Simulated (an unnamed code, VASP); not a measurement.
# Cross-check of Ta2N between VASP and the unnamed code, part 2 of 2

Wanted: the spread between two codes on one cell, functional and k mesh. The cell is taken from a series of runs on this material, whose earlier steps may have relaxed, scaled, displaced or heated it; both programs get it as it stands.

VASP 6.6.1 and the unnamed code.

So far: Starting point; VASP: zone-centre phonons, PBEsol.

## Step 3: unnamed code: zone-centre phonons, PBEsol

Level of this step: the unnamed code beside VASP: Kohn-Sham DFT, plane waves, PBEsol (unnamed code).

The unnamed code runs on its PAW soft_1 files.

The same cell, functional, mesh and smearing now go to the unnamed code, which takes its cutoff from its data sets.

Input file input.yaml:

```yaml
crystal:
  lattice:
    - [3.0681275535, 0.0, 0.0]
    - [-1.5340637768, 2.6570764034, 0.0]
    - [0.0, 0.0, 28.6]
  atoms:
    - { symbol: "N", position: [0.0, 0.0, 0.3496503497] }
    - { symbol: Ta, position: [0.3333333333, 0.6666666667, 0.3899813597] }
    - { symbol: Ta, position: [0.6666666667, 0.3333333333, 0.3093193397] }
  periodic: [true, true, false]
kpoints:
  mp_grid: { grid: [18, 18, 1] }
hamiltonian:
  xc: pbesol
  pseudopotentials: { kind: paw, paw: { folder: soft_1 }, xc_functional: pbe }
scf:
  occupations: { method: methfessel_paxton, width: 0.2 }
output:
  eigenvalues: true
phonons:
  method: dfpt
```

Run with:

```sh
$ dft run input.yaml --threads 4 --pin off --max-ram 16384MiB --backend cpu --events-out ev --progress --plain --runs-dir out
```

Numbers of over 12 decimals in the logs are rounded to 6 here.

Log:

```text
Warning: crystal.symmetry: narrowed to the stabiliser of the run's FFT grids — unitary ops 12 → 6. A phonons.method: dfpt run fills in the rows of the dynamical matrix that it does not solve by its symmetry operations, which is exact only for operations that map its FFT grids onto themselves: filled in by any other, the frequencies could depend on the order in which like atoms are typed, or, by more than the grids' own error, on where the crystal sits among the grids' points. Excluded: 6 operations. The run can therefore solve more perturbations, solve them on more k-points, or both, and cost more. [rest of the remark cut]
Engine: dft, aarch64-unknown-linux-gnu
Pseudopotentials: kind: paw
Pseudopotential: N, paw, valence charge 5, recommended cutoff 420 eV (normal), soft_1/N.paw
Pseudopotential: Ta, paw, valence charge 13, recommended cutoff 420 eV (normal), soft_1/Ta.paw
Functional definition: PBEsol
  exchange = pbesol_x
  correlation = pbesol_c
Crystal: 3 atoms, lattice volume = 233.154 Å³
Basis set: ecut = 420 eV, 4535 PW (Γ), exchange–correlation on 48×48×384 points (8 copies of the dense FFT grid, shifted against one another)
Bands: 20, of which v1, the nominal top of the filled ones, is band 16 counted from 1 (15 counted from 0)
Symmetry: 12 space group operations
k-points: 91 of 324 (irreducible under 2 space group operations, time reversal used)
Non-local potential: N, projectors of the file, l = 0: 2, l = 1: 2, l = 2: 1
Non-local potential: Ta, projectors of the file, l = 0: 3, l = 1: 2, l = 2: 2, l = 3: 1
PAW form: soft (Blöchl's): semilocal exchange-correlation on the pseudo side does not see the compensation charge
PAW frozen core: N, regenerated for the run's functional, and the local potential with it (the file was generated under x = pbe(κ = 0.804, μ = 0.219515), c = pbe(β = 0.066725))
PAW frozen core: Ta, regenerated for the run's functional, and the local potential with it (the file was generated under x = pbe(κ = 0.804, μ = 0.219515), c = pbe(β = 0.066725))
PAW one-centre angular grid: N, 110 points (default); XC on 64 Gauss nodes
PAW one-centre angular grid: Ta, 590 points (default); XC on 64 Gauss nodes
Initial density: superposition of atomic densities (neutral atoms: chi_scale 0, normalization atom)
Initial wavefunctions: pseudopotential atomic-orbital guess
Functional: x = pbesol(κ = 0.804, μ = 0.123457), c = pbesol(β = 0.046)
SCF iter   1: F=—  HF=-19995.308566 eV  |F-HF|=—  |Δ(HF+E_count)|=         —  Δρ=4.88e-2  dr2=1.20e1  ethr=3.10e-3  ⟨swp⟩=10.7  Hψ=14393  notcnv=0
preconditioner: auto → LDOS  [metal: Δε(μ)=0.018 eV  Ē_g=7.240 eV  σ=0.200 eV  W_gap=0.08  n_scr=16 (ndim 8)  ℏωp=8.8 eV  f_vac=0.742  D(μ)=1.72/eV (n_scr^D=10)  β→1.0]
SCF iter   2: F=—  HF=-19993.048969 eV  |F-HF|=—  |Δ(HF+E_count)|=    2.26e0  S|Δr|=    0.00e0  Δρ=1.66e-2  dr2=1.07e0  ethr=3.10e-3  ⟨swp⟩=5.3  Hψ=6523  notcnv=0  defer=1
SCF iter   3: F=—  HF=-19992.876873 eV  |F-HF|=—  |Δ(HF+E_count)|=   1.72e-1  S|Δr|=    0.00e0  Δρ=4.29e-3  dr2=8.74e-2  ethr=3.10e-3  ⟨swp⟩=3.4  Hψ=4672  notcnv=0  defer=7
SCF iter   4: F=—  HF=-19992.854284 eV  |F-HF|=—  |Δ(HF+E_count)|=   2.26e-2  S|Δr|=    0.00e0  Δρ=1.13e-3  dr2=3.19e-3  ethr=2.82e-4  ⟨swp⟩=3.6  Hψ=4591  notcnv=0  defer=7
SCF iter   5: F=—  HF=-19992.854466 eV  |F-HF|=—  |Δ(HF+E_count)|=   1.82e-4  S|Δr|=    0.00e0  Δρ=2.32e-4  dr2=1.56e-4  ethr=1.03e-5  ⟨swp⟩=3.7  Hψ=3924  notcnv=0  defer=7
SCF iter   6: F=—  HF=-19992.854545 eV  |F-HF|=—  |Δ(HF+E_count)|=   7.91e-5  S|Δr|=    0.00e0  Δρ=7.08e-5  dr2=1.46e-5  ethr=5.05e-7  ⟨swp⟩=4.0  Hψ=4140  notcnv=0  defer=7
SCF iter   7: F=—  HF=-19992.854557 eV  |F-HF|=—  |Δ(HF+E_count)|=   1.13e-5  S|Δr|=    0.00e0  Δρ=1.67e-5  dr2=7.75e-7  ethr=4.70e-8  ⟨swp⟩=4.0  Hψ=4335  notcnv=0  defer=7
SCF iter   8: F=—  HF=-19992.854686 eV  |F-HF|=—  |Δ(HF+E_count)|=   1.30e-4  S|Δr|=    0.00e0  Δρ=2.90e-6  dr2=2.54e-8  ethr=2.50e-9  ⟨swp⟩=3.8  Hψ=4263  notcnv=0  defer=7
SCF iter   9: F=—  HF=-19992.854687 eV  |F-HF|=—  |Δ(HF+E_count)|=   9.80e-8  S|Δr|=    0.00e0  Δρ=5.89e-7  dr2=1.03e-9  ethr=8.19e-11  ⟨swp⟩=3.8  Hψ=4073  notcnv=0  defer=7
SCF iter  10: F=—  HF=-19992.854687 eV  |F-HF|=—  |Δ(HF+E_count)|=   4.23e-9  S|Δr|=    0.00e0  Δρ=1.43e-7  dr2=4.34e-11  ethr=3.33e-12  ⟨swp⟩=4.3  Hψ=4865  notcnv=0  defer=7
SCF iter  11: F=-19992.854687 eV  HF=-19992.854687 eV  |F-HF|=5.46e-11  |Δ(HF+E_count)|=  5.71e-10  S|Δr|=    0.00e0  Δρ=2.69e-8  dr2=1.24e-12  ethr=1.00e-12  ⟨swp⟩=17.1  Hψ=17004  notcnv=0
SCF 1 converged in 11 iterations: F = -19992.854687 eV  dr2 = 1.24e-12
  greatest PAW one-centre occupation: 0.999 electrons in one spin orbital (limit 2), on the Ta atom at site 2 (counted from 0), in its partial waves of l = 0
DFPT response loops at Γ: preconditioner auto → none (partly filled bands, converged f_vac=0.746); β = 0.50; Broyden in place of MSR1
SCF converged after 11 iterations
Stability not checked: this state was not tested for a lower state beside it, because cold or Methfessel-Paxton smearing, or corrected tetrahedra, fill the levels in a way that the test cannot read (fill_not_monotonic; see scf.lower_state_search)
Free energy (F): -19992.854687 eV
Harris-Foulkes:  -19992.854687 eV  (|F-HF|=5.46e-11)
Internal energy: -19992.857832 eV  (E = F + TS)
E sigma→0 (E₀):  -19992.855473 eV
Entropy (-TS):   0.003145 eV (1.048 meV/atom)
Fermi energy:    -4.893898 eV
--- Per-component energies (eV) ---
  E_band       = -935.027556
  E_kinetic    = 915.416522
  E_local      = -63259.380780  (includes V_loc(G=0)·N_el)
  E_nonlocal   = 17.944351
  E_hartree    = 31080.785354
  E_xc         = -695.252084
  E_vxc        = -540.247640  (∫ρ·V_xc dr)
  E_paw        = -16486.009795  (= ΣΔE_a)
  E_vpaw       = -230.331594  (= ΣTr[D̂ρ^β])
  E_aug_tail   = 0.001027  (compensation charges beyond the density's cutoff)
  E_ewald      = 28433.182048
  E_core_change = 0.455524  (= ΣΔE_core)
  E_smearing   = 0.003145  (= −TS)
  E_closure    = -0.000000  (closes the sum)
  Σ components = -19992.854687   (vs F -19992.854687, Δ=0.00e0)
--- Band table (eV; the first three rows and the last of 91) ---
  k-point 0: bands = [... 12 lower, -7.5687, -5.9408, -5.7311, -5.6025, -5.6025, -3.4592, -3.4335, -3.4335]
  k-point 1: bands = [... 12 lower, -7.4453, -6.0938, -5.7322, -5.6689, -5.5308, -3.8831, -3.4883, -2.8685]
  k-point 2: bands = [... 12 lower, -7.1589, -6.4561, -6.0442, -5.5196, -5.3241, -3.9896, -3.5388, -2.9017]
  k-point 90: bands = [... 12 lower, -7.4616, -6.5422, -5.8232, -4.8004, -3.1701, -3.0007, -1.8801, -1.4827]
--- Phonons (Γ-DFPT): 6 representative perturbations + reference, on 91 of 324 k-points (Σ response iterations 32) ---
  ASR residual: 1.874e-5 → 0.000e0 eV/Å²; symmetrization residual: 1.228e-5 eV/Å²
  The last average, over the group as it would stand without the narrowing to the FFT grids, took up to 2.088e-6 eV/Å² of the zone centre's force constants
  ASR residual per site (eV/Å²): 1.77e-5 1.87e-5 1.74e-5
  Γ frequencies (cm⁻¹): 0.00 0.00 0.00 121.11 121.11 188.99 542.00 542.00 587.39
  non-analytic LO–TO correction: not included (Born effective charges unavailable; polar crystals: no LO–TO splitting at Γ)
```

Run time: 84 s. Hardware: 4 threads of Arm Neoverse V2, shared host; peak memory 1.5 GiB.

## Step 4: Side by side

Known differences besides the potentials themselves: the unnamed code cuts the interaction across the vacuum, VASP repeats the sheet without a dipole correction; the data sets hold 31 valence electrons in the unnamed code (on its PAW soft_1 files) and 27 in VASP; the cutoff is 420 eV in the unnamed code and 600 eV in VASP; the unnamed code makes its cores anew for this functional, VASP keeps those of its PBE data sets. Total energies have different zeros and are not compared.

Compared:

| quantity | unnamed code | VASP | difference |
| --- | --- | --- | --- |
| optical mode 1 to 2 (cm⁻¹) | 121.1 | 121.8 | -0.56 % |
| optical mode 3 (cm⁻¹) | 189.0 | 190.2 | -0.63 % |
| optical mode 4 to 5 (cm⁻¹) | 542.0 | 546.5 | -0.82 % |
| optical mode 6 (cm⁻¹) | 587.4 | 590.9 | -0.59 % |

Modes are paired by rising frequency, not by their patterns, so a pair may set unlike modes beside each other; they are those without the splitting of longitudinal modes. Where the cell holds vacuum, a pressure given here is an average over it and none of the material.

## Step 5: Outcome

| Quantity | Value |
| --- | --- |
| r.m.s. difference of the optical zone-centre modes, each program's sorted by frequency (zone-centre phonons, PBEsol) | 3.0 cm⁻¹ |
| difference in optical mode 4 to 5 (zone-centre phonons, PBEsol) | -0.8 % |

**Reading.** The r.m.s. difference of the optical zone-centre modes, each program's sorted by frequency is 3.0 cm⁻¹ (zone-centre phonons, PBEsol). The data sets hold unlike numbers of valence electrons (31 in the unnamed code and 27 in VASP), so part of the differences may come from the potentials. Among the rows given in per cent, the largest difference of the zone-centre phonons, PBEsol pair is in optical mode 4 to 5, -0.8 %. Such differences can come from data sets, numerical settings and the points named under the comparisons, not from the functional's error against experiment.

[Lines on the potential files, build, host, timing and source positions are cut from VASP's logs without a mark.]

[Logs are printed without paths, hosts, clocks, repeated set-up lines and the standing remarks that a program may print on its own settings, such as how far it seeks lower states.]

[Hosts, paths, dates, database ids (printed as entryN), source tags and the programs' standing remarks are cut or masked in the printed files.]

[VASP runs that did not converge can be left out without a line of their own.]
